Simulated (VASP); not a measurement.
Calculation: revPBE GGA, VASP's PBE PAW potentials (set 64) (plane waves; VASP).

Input for VASP

**POSCAR**
```
HfS2
1
    1.8378657401    -3.1832766168     0.0000000000
    1.8378657401     3.1832766168    -0.0000000000
   -0.0000000000     0.0000000000     7.2405347312
Hf S
1 2
Direct
  0.0000000000   0.0000000000   0.0000000000
  0.3333330000   0.6666670000   0.1989680925
  0.6666670000   0.3333330000   0.8010319075
```

### INCAR
```
SYSTEM = HfS2
PREC = Accurate
ENCUT = 520
EDIFF = 1E-6
NELM = 100
ALGO = Normal
LREAL = .FALSE.
LASPH = .TRUE.
ISMEAR = 0
SIGMA = 0.05
GGA = RE
LMAXMIX = 6
LWAVE = .FALSE.
LCHARG = .FALSE.
IBRION = 2
ISIF = 3
NSW = 60
EDIFFG = -0.02
```

### KPOINTS
```
Automatic mesh
0
Gamma
6 6 3
0 0 0
```

POTCAR, in this order: Hf_pv S (PBE.64 set). Program: vasp_std.

What VASP printed:

**OSZICAR**
```
...
DAV:   7    -0.220983769736E+02    0.26831E-06   -0.37904E-07   367   0.530E-03
   3 F= -.22098377E+02 E0= -.22098377E+02  d E =-.248717E-03
       N       E                     dE             d eps       ncg     rms          rms(c)
DAV:   1    -0.220986154205E+02   -0.23818E-03   -0.14283E-02   510   0.768E-01    0.174E-01
DAV:   2    -0.220985110560E+02    0.10436E-03   -0.76399E-04   552   0.193E-01    0.811E-02
DAV:   3    -0.220984853343E+02    0.25722E-04   -0.80396E-05   667   0.508E-02    0.272E-02
DAV:   4    -0.220984805014E+02    0.48329E-05   -0.13643E-05   680   0.226E-02    0.163E-02
DAV:   5    -0.220984787412E+02    0.17603E-05   -0.45370E-06   636   0.124E-02    0.666E-03
DAV:   6    -0.220984785492E+02    0.19191E-06   -0.48997E-07   353   0.562E-03
   4 F= -.22098479E+02 E0= -.22098479E+02  d E =-.101576E-03
       N       E                     dE             d eps       ncg     rms          rms(c)
DAV:   1    -0.220986917596E+02   -0.21302E-03   -0.18420E-02   510   0.872E-01    0.197E-01
DAV:   2    -0.220985569594E+02    0.13480E-03   -0.98709E-04   552   0.220E-01    0.906E-02
DAV:   3    -0.220985232221E+02    0.33737E-04   -0.10346E-04   667   0.577E-02    0.307E-02
DAV:   4    -0.220985167218E+02    0.65003E-05   -0.17535E-05   673   0.257E-02    0.184E-02
DAV:   5    -0.220985143403E+02    0.23815E-05   -0.59164E-06   643   0.141E-02    0.752E-03
DAV:   6    -0.220985140747E+02    0.26564E-06   -0.64643E-07   360   0.646E-03
   5 F= -.22098514E+02 E0= -.22098514E+02  d E =-.137101E-03
       N       E                     dE             d eps       ncg     rms          rms(c)
DAV:   1    -0.220986619524E+02   -0.14761E-03   -0.64784E-03   524   0.497E-01    0.724E-02
DAV:   2    -0.220986142324E+02    0.47720E-04   -0.30379E-04   538   0.128E-01    0.484E-02
DAV:   3    -0.220985992613E+02    0.14971E-04   -0.21905E-05   615   0.304E-02    0.270E-02
DAV:   4    -0.220985903609E+02    0.89004E-05   -0.16317E-05   608   0.231E-02    0.939E-03
DAV:   5    -0.220985887116E+02    0.16493E-05   -0.23911E-06   574   0.994E-03    0.698E-03
DAV:   6    -0.220985878856E+02    0.82602E-06   -0.70539E-07   325   0.660E-03
   6 F= -.22098588E+02 E0= -.22098588E+02  d E =-.738109E-04
       N       E                     dE             d eps       ncg     rms          rms(c)
DAV:   1    -0.220994528378E+02   -0.86413E-03   -0.58353E-02   510   0.149E+00    0.219E-01
DAV:   2    -0.220990343060E+02    0.41853E-03   -0.27576E-03   524   0.390E-01    0.149E-01
DAV:   3    -0.220989005167E+02    0.13379E-03   -0.19119E-04   622   0.913E-02    0.847E-02
DAV:   4    -0.220988186792E+02    0.81837E-04   -0.15117E-04   622   0.706E-02    0.283E-02
DAV:   5    -0.220988067971E+02    0.11882E-04   -0.23300E-05   700   0.301E-02    0.233E-02
DAV:   6    -0.220988028584E+02    0.39387E-05   -0.48905E-06   692   0.160E-02    0.600E-03
DAV:   7    -0.220988025837E+02    0.27468E-06   -0.49448E-07   318   0.470E-03
   7 F= -.22098803E+02 E0= -.22098803E+02  d E =-.288509E-03
       N       E                     dE             d eps       ncg     rms          rms(c)
DAV:   1    -0.221017826127E+02   -0.29798E-02   -0.23269E-01   510   0.298E+00    0.439E-01
DAV:   2    -0.221001287408E+02    0.16539E-02   -0.10984E-02   510   0.778E-01    0.300E-01
DAV:   3    -0.220995960231E+02    0.53272E-03   -0.74692E-04   629   0.181E-01    0.172E-01
DAV:   4    -0.220992628101E+02    0.33321E-03   -0.61377E-04   601   0.142E-01    0.562E-02
DAV:   5    -0.220992174352E+02    0.45375E-04   -0.95913E-05   700   0.608E-02    0.462E-02
DAV:   6    -0.220992053314E+02    0.12104E-04   -0.19863E-05   707   0.323E-02    0.123E-02
DAV:   7    -0.220992044512E+02    0.88024E-06   -0.23763E-06   567   0.967E-03
   8 F= -.22099204E+02 E0= -.22099204E+02  d E =-.690376E-03
       N       E                     dE             d eps       ncg     rms          rms(c)
DAV:   1    -0.221099858553E+02   -0.10781E-01   -0.92421E-01   510   0.593E+00    0.889E-01
DAV:   2    -0.221035958162E+02    0.63900E-02   -0.43573E-02   510   0.155E+00    0.605E-01
DAV:   3    -0.221014988234E+02    0.20970E-02   -0.28588E-03   623   0.356E-01    0.354E-01
DAV:   4    -0.221001291670E+02    0.13697E-02   -0.25140E-03   608   0.287E-01    0.112E-01
DAV:   5    -0.220999498880E+02    0.17928E-03   -0.40144E-04   692   0.125E-01    0.911E-02
DAV:   6    -0.220999082010E+02    0.41687E-04   -0.82798E-05   707   0.655E-02    0.269E-02
DAV:   7    -0.220999044420E+02    0.37590E-05   -0.11301E-05   685   0.207E-02    0.160E-02
DAV:   8    -0.220999038508E+02    0.59123E-06   -0.99307E-07   416   0.948E-03
   9 F= -.22099904E+02 E0= -.22099904E+02  d E =-.138978E-02
       N       E                     dE             d eps       ncg     rms          rms(c)
DAV:   1    -0.221393375569E+02   -0.39433E-01   -0.36391E+00   510   0.118E+01    0.183E+00
DAV:   2    -0.221156218365E+02    0.23716E-01   -0.17197E-01   510   0.307E+00    0.124E+00
DAV:   3    -0.221075190674E+02    0.81028E-02   -0.10523E-02   640   0.694E-01    0.744E-01
DAV:   4    -0.221018262556E+02    0.56928E-02   -0.10190E-02   616   0.569E-01    0.227E-01
DAV:   5    -0.221010769624E+02    0.74929E-03   -0.17582E-03   685   0.257E-01    0.176E-01
DAV:   6    -0.221009188619E+02    0.15810E-03   -0.35368E-04   714   0.134E-01    0.603E-02
DAV:   7    -0.221008980163E+02    0.20846E-04   -0.58923E-05   699   0.455E-02    0.361E-02
DAV:   8    -0.221008937544E+02    0.42618E-05   -0.59520E-06   566   0.226E-02    0.146E-02
DAV:   9    -0.221008917757E+02    0.19787E-05   -0.10670E-05   678   0.220E-02    0.557E-03
DAV:  10    -0.221008917752E+02    0.54547E-09   -0.78745E-07   479   0.768E-03
  10 F= -.22100892E+02 E0= -.22100892E+02  d E =-.237770E-02
       N       E                     dE             d eps       ncg     rms          rms(c)
DAV:   1    -0.222414587967E+02   -0.14057E+00   -0.14145E+01   517   0.233E+01    0.393E+00
DAV:   2    -0.221598678586E+02    0.81591E-01   -0.67492E-01   517   0.603E+00    0.257E+00
DAV:   3    -0.221294850672E+02    0.30383E-01   -0.37276E-02   640   0.133E+00    0.162E+00
DAV:   4    -0.221057445656E+02    0.23741E-01   -0.39114E-02   616   0.110E+00    0.505E-01
DAV:   5    -0.221022562687E+02    0.34883E-02   -0.87037E-03   678   0.552E-01    0.332E-01
DAV:   6    -0.221017821513E+02    0.47412E-03   -0.16200E-03   722   0.279E-01    0.135E-01
DAV:   7    -0.221016625702E+02    0.11958E-03   -0.38074E-04   692   0.109E-01    0.879E-02
DAV:   8    -0.221016246321E+02    0.37938E-04   -0.40399E-05   566   0.586E-02    0.378E-02
DAV:   9    -0.221015946395E+02    0.29993E-04   -0.78885E-05   671   0.574E-02    0.178E-02
DAV:  10    -0.221015930943E+02    0.15452E-05   -0.54746E-06   713   0.172E-02    0.122E-02
DAV:  11    -0.221015922107E+02    0.88357E-06   -0.11191E-06   556   0.728E-03
  11 F= -.22101592E+02 E0= -.22101592E+02  d E =-.307814E-02
       N       E                     dE             d eps       ncg     rms          rms(c)
DAV:   1    -0.221064766512E+02   -0.48836E-02   -0.21441E-01   587   0.303E+00    0.683E-01
DAV:   2    -0.221034813191E+02    0.29953E-02   -0.94666E-03   594   0.730E-01    0.276E-01
DAV:   3    -0.221024865564E+02    0.99476E-03   -0.13126E-03   615   0.237E-01    0.127E-01
DAV:   4    -0.221020793781E+02    0.40718E-03   -0.86367E-04   629   0.183E-01    0.104E-01
DAV:   5    -0.221020346495E+02    0.44729E-04   -0.38892E-05   800   0.427E-02    0.760E-02
DAV:   6    -0.221019950788E+02    0.39571E-04   -0.48383E-05   664   0.363E-02    0.960E-03
DAV:   7    -0.221019925845E+02    0.24943E-05   -0.16423E-06   594   0.822E-03    0.746E-03
DAV:   8    -0.221019915673E+02    0.10172E-05   -0.87851E-07   536   0.550E-03    0.293E-03
DAV:   9    -0.221019915381E+02    0.29202E-07   -0.22670E-07   409   0.348E-03
  12 F= -.22101992E+02 E0= -.22101992E+02  d E =-.399327E-03
```

File OUTCAR:
```
------------------------ aborting loop because EDIFF is reached ----------------------------------------
  FORCE on cell =-STRESS in cart. coord.  units (eV):
  Direction    XX          YY          ZZ          XY          YZ          ZX
  --------------------------------------------------------------------------------------
  Total        0.0533929      0.0533929      0.0088297      0.0000000      0.0000000      0.0000000
  in kB        0.9386647      0.9386645      0.1552296      0.0000000      0.0000000      0.0000000
  external PRESSURE =       0.6775196 kB  Pullay stress =       0.0000000 kB
  volume of cell :       91.13
      direct lattice vectors                 reciprocal lattice vectors
     1.835128107 -3.178534898 -0.000000000     0.272460543 -0.157305179 -0.000000000
     1.835128107  3.178534898  0.000000000     0.272460543  0.157305179  0.000000000
     0.000000000 -0.000000000  7.811964711    -0.000000000 -0.000000000  0.128008771
  FREE ENERGIE OF THE ION-ELECTRON SYSTEM (eV)
  ---------------------------------------------------
  free  energy   TOTEN  =       -22.1019915381 eV

  energy  without entropy=      -22.1019915381  energy(sigma->0) =      -22.10199154

 reached required accuracy - stopping structural energy minimisation
```
(Selected blocks of OUTCAR.)

**CONTCAR**
```
HfS2
   1.00000000000000
     1.8351281070900523   -3.1785348983836315   -0.0000000000000002
     1.8351281070900523    3.1785348983836315    0.0000000000000002
     0.0000000000000001   -0.0000000000000004    7.8119647111317221
  Hf              S
     1     2
Direct
     1.0000000000000000    0.0000000000000000    0.0000000000000000
     0.3333330000000032    0.6666669999999968    0.1848363477688084
     0.6666669999999968    0.3333330000000032    0.8151636522311917
```

### OUTCAR
```
 val. band max:        0.6710745189   @ k =   0.0000   0.0000   0.0000

 cond. band min:       2.0680528218   @ k =   0.5000   0.0000   0.3333


 Fermi energy:         0.8940722407

 k-point     1 :       0.0000    0.0000    0.0000
  band No.  band energies     occupation
      1     -30.0631      2.00000
      2     -29.9516      2.00000
      3     -29.9516      2.00000
      4     -11.9919      2.00000
      5     -10.6349      2.00000
      6      -3.2570      2.00000
      7      -1.8715      2.00000
      8      -1.8715      2.00000
      9       0.0237      2.00000
     10       0.6711      2.00000
     11       0.6711      2.00000
     12       2.8084      0.00000
     13       2.8084      0.00000
     14       3.5032      0.00000
     15       5.9073      0.00000

 k-point     2 :       0.1667   -0.0000    0.0000
  band No.  band energies     occupation
      1     -30.0552      2.00000
      2     -29.9936      2.00000
      3     -29.9611      2.00000
      4     -11.7025      2.00000
      5     -10.6567      2.00000
      6      -2.9495      2.00000
      7      -2.2988      2.00000
      8      -1.7305      2.00000
      9      -0.7587      2.00000
     10       0.1247      2.00000
     11       0.3434      2.00000
     12       2.7031      0.00000
     13       3.5409      0.00000
     14       3.9889      0.00000
     15       5.7132      0.00000

 k-point     3 :       0.3333   -0.0000    0.0000
  band No.  band energies     occupation
      1     -30.0769      2.00000
      2     -30.0387      2.00000
      3     -29.9801      2.00000
      4     -11.0951      2.00000
      5     -10.6529      2.00000
      6      -3.1869      2.00000
      7      -2.3896      2.00000
      8      -1.7213      2.00000
      9      -1.5927      2.00000
     10      -0.3364      2.00000
     11      -0.1025      2.00000
     12       2.2594      0.00000
     13       4.4091      0.00000
     14       4.6551      0.00000
     15       6.4720      0.00000
...
```

Energy and stress use the plane-wave basis of the starting cell. Without a dispersion term in the relaxation, distances and binding between the weakly bound layers, chains or molecules are unreliable, and so is what depends on them. Unless said otherwise, spin-orbit coupling is left out, though it shifts the bands of the heavy elements here.

The compound is HfS2 in the 1T layered structure. This run relaxes it. Symmetry was kept, so distortions that lower it aren't found. The start is the result of an earlier pass.
